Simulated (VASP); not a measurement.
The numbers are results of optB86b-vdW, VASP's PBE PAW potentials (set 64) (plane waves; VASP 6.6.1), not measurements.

The input files of a VASP run:

INCAR:
```
# general
SYSTEM   = HfS2
PREC     = Accurate
ENCUT    = 520
LREAL    = .FALSE.   # projection in real space or not
LASPH    = .TRUE.   # aspherical one-centre terms

# electronic loop
EDIFF    = 1E-6   # SCF stop (eV)
NELM     = 100   # most electronic steps
ALGO     = Normal
LMAXMIX  = 6   # l cut-off of mixed one-centre charges

# smearing
ISMEAR   = 0   # Gaussian
SIGMA    = 0.05   # width (eV)

# functional
GGA      = MK
LUSE_VDW = .TRUE.
AGGAC    = 0.0
PARAM1   = 0.1234
PARAM2   = 1.0

# ions
IBRION   = 2
NSW      = 60
ISIF     = 3
EDIFFG   = -0.02   # ionic stop

# output
LWAVE    = .FALSE.
LCHARG   = .FALSE.
```

POSCAR:
```
HfS2
1
    1.7984440475    -3.1149962551    -0.0000000000
    1.7984440475     3.1149962551     0.0000000000
    0.0000000000     0.0000000000     5.8052206458
Hf S
1 2
Direct
  0.0000000000   0.0000000000   1.0000000000
  0.3333330000   0.6666670000   0.2484982130
  0.6666670000   0.3333330000   0.7515017870
```

### KPOINTS
```
Automatic mesh
0
Gamma
7 7 4
0 0 0
```

POTCAR, in this order: Hf_pv S (PBE.64 set). Program: vasp_std.

What VASP printed:

### OSZICAR
```
       N       E                     dE             d eps       ncg     rms          rms(c)
DAV:   1     0.965934062154E+02    0.96593E+02   -0.11292E+04   840   0.131E+03
DAV:   2    -0.144039215167E+02   -0.11100E+03   -0.10847E+03  1099   0.255E+02
DAV:   3    -0.194809599514E+02   -0.50770E+01   -0.50662E+01  1183   0.501E+01
DAV:   4    -0.195395127603E+02   -0.58553E-01   -0.58533E-01  1121   0.625E+00
DAV:   5    -0.195408540973E+02   -0.13413E-02   -0.13410E-02  1206   0.859E-01    0.513E+01
DAV:   6    -0.179012694292E+02    0.16396E+01   -0.55752E+00   994   0.119E+01    0.380E+01
DAV:   7    -0.178618309178E+02    0.39439E-01   -0.16692E+00  1134   0.820E+00    0.334E+00
DAV:   8    -0.178107073054E+02    0.51124E-01   -0.24244E-01   994   0.321E+00    0.181E+00
DAV:   9    -0.178072783090E+02    0.34290E-02   -0.31414E-02  1163   0.112E+00    0.773E-01
DAV:  10    -0.178073301526E+02   -0.51844E-04   -0.28448E-03  1134   0.322E-01    0.343E-01
DAV:  11    -0.178074097714E+02   -0.79619E-04   -0.58300E-04  1120   0.151E-01    0.382E-01
DAV:  12    -0.178073664221E+02    0.43349E-04   -0.16651E-04  1071   0.723E-02    0.688E-02
DAV:  13    -0.178073669419E+02   -0.51977E-06   -0.78964E-06  1219   0.208E-02
   1 F= -.17807367E+02 E0= -.17807367E+02  d E =-.178074E+02
       N       E                     dE             d eps       ncg     rms          rms(c)
DAV:   1    -0.178857351505E+02   -0.78369E-01   -0.24811E+00   959   0.119E+01    0.475E+00
DAV:   2    -0.178236921650E+02    0.62043E-01   -0.15225E-01   938   0.270E+00    0.151E+00
DAV:   3    -0.178028605372E+02    0.20832E-01   -0.38137E-02  1001   0.133E+00    0.932E-01
DAV:   4    -0.178013102384E+02    0.15503E-02   -0.39394E-03  1254   0.459E-01    0.839E-01
DAV:   5    -0.178012106272E+02    0.99611E-04   -0.47507E-04  1110   0.125E-01    0.786E-02
DAV:   6    -0.178011205075E+02    0.90120E-04   -0.33915E-04  1102   0.123E-01    0.716E-02
DAV:   7    -0.178011227400E+02   -0.22325E-05   -0.16668E-05  1120   0.318E-02    0.170E-02
DAV:   8    -0.178011222275E+02    0.51248E-06   -0.16548E-06   862   0.106E-02
   2 F= -.17801122E+02 E0= -.17801122E+02  d E =0.624471E-02
       N       E                     dE             d eps       ncg     rms          rms(c)
DAV:   1    -0.178432854686E+02   -0.42163E-01   -0.87981E-01   959   0.707E+00    0.278E+00
DAV:   2    -0.178211081893E+02    0.22177E-01   -0.52627E-02   952   0.158E+00    0.884E-01
DAV:   3    -0.178138481571E+02    0.72600E-02   -0.13796E-02   994   0.807E-01    0.561E-01
DAV:   4    -0.178133468311E+02    0.50133E-03   -0.12028E-03  1211   0.257E-01    0.522E-01
DAV:   5    -0.178133207849E+02    0.26046E-04   -0.23253E-04  1096   0.835E-02    0.893E-02
DAV:   6    -0.178132902871E+02    0.30498E-04   -0.14912E-04  1036   0.781E-02    0.492E-02
DAV:   7    -0.178132897697E+02    0.51738E-06   -0.73572E-06  1141   0.209E-02
   3 F= -.17813290E+02 E0= -.17813290E+02  d E =-.592283E-02
```

### OUTCAR
```
------------------------ aborting loop because EDIFF is reached ----------------------------------------
  FORCE on cell =-STRESS in cart. coord.  units (eV):
  Direction    XX          YY          ZZ          XY          YZ          ZX
  --------------------------------------------------------------------------------------
  Total       -0.0104335     -0.0104335     -0.0001646     -0.0000000      0.0000000     -0.0000000
  in kB       -0.2534295     -0.2534295     -0.0039974     -0.0000000      0.0000000     -0.0000000
  external PRESSURE =      -0.1702855 kB  Pullay stress =       0.0000000 kB
  volume of cell :       65.96
      direct lattice vectors                 reciprocal lattice vectors
     1.806911125 -3.129661660 -0.000000000     0.276715325 -0.159761678  0.000000000
     1.806911125  3.129661660  0.000000000     0.276715325  0.159761678  0.000000000
     0.000000000  0.000000000  5.832011739     0.000000000 -0.000000000  0.171467419
  FREE ENERGIE OF THE ION-ELECTRON SYSTEM (eV)
  ---------------------------------------------------
  free  energy   TOTEN  =       -17.8132897697 eV

  energy  without entropy=      -17.8132897697  energy(sigma->0) =      -17.81328977

 reached required accuracy - stopping structural energy minimisation
```
(Selected blocks of OUTCAR.)

**CONTCAR**
```
HfS2
   1.00000000000000
     1.8069111249277887   -3.1296616604341834   -0.0000000000000000
     1.8069111249277887    3.1296616604341834    0.0000000000000000
     0.0000000000000000    0.0000000000000000    5.8320117392679185
  Hf              S
     1     2
Direct
     0.0000000000000000    0.0000000000000000    1.0000000000000000
     0.3333330000000032    0.6666669999999968    0.2492685843030601
     0.6666669999999968    0.3333330000000032    0.7507314156969399
```

### OUTCAR
```
 val. band max:        3.4349256770   @ k =   0.0000   0.0000   0.0000

 cond. band min:       4.4175351116   @ k =   0.4286  -0.0000   0.5000


 Fermi energy:         3.6976911821

 k-point     1 :       0.0000    0.0000    0.0000
  band No.  band energies     occupation
      1     -27.4046      2.00000
      2     -27.2969      2.00000
      3     -27.2969      2.00000
      4      -9.7524      2.00000
      5      -7.9930      2.00000
      6      -1.4900      2.00000
      7       0.6270      2.00000
      8       0.6270      2.00000
      9       3.3158      2.00000
     10       3.3158      2.00000
     11       3.4349      2.00000
     12       5.3313      0.00000
     13       5.3313      0.00000
     14       5.8919      0.00000
     15       8.6972      0.00000

 k-point     2 :       0.1429   -0.0000    0.0000
  band No.  band energies     occupation
      1     -27.3973      2.00000
      2     -27.3351      2.00000
      3     -27.3055      2.00000
      4      -9.5172      2.00000
      5      -8.0302      2.00000
      6      -1.1933      2.00000
      7       0.3826      2.00000
      8       0.7438      2.00000
      9       2.0286      2.00000
     10       2.8146      2.00000
     11       3.3698      2.00000
     12       5.2605      0.00000
     13       5.9272      0.00000
     14       6.2468      0.00000
     15       8.3611      0.00000

 k-point     3 :       0.2857   -0.0000    0.0000
  band No.  band energies     occupation
      1     -27.4201      2.00000
      2     -27.3802      2.00000
      3     -27.3247      2.00000
      4      -8.9390      2.00000
      5      -8.1052      2.00000
      6      -0.5751      2.00000
      7       0.0865      2.00000
      8       0.3983      2.00000
      9       0.9286      2.00000
     10       2.2265      2.00000
     11       2.6206      2.00000
     12       4.8343      0.00000
     13       6.7254      0.00000
     14       6.9616      0.00000
     15       9.1371      0.00000
...
```

Unless said otherwise, spin-orbit coupling is left out, though it shifts the bands of the heavy elements here.

The compound is HfS2 in the 1T layered structure. This run relaxes it. Symmetry was kept, so distortions that lower it aren't found. The start is the result of an earlier pass.
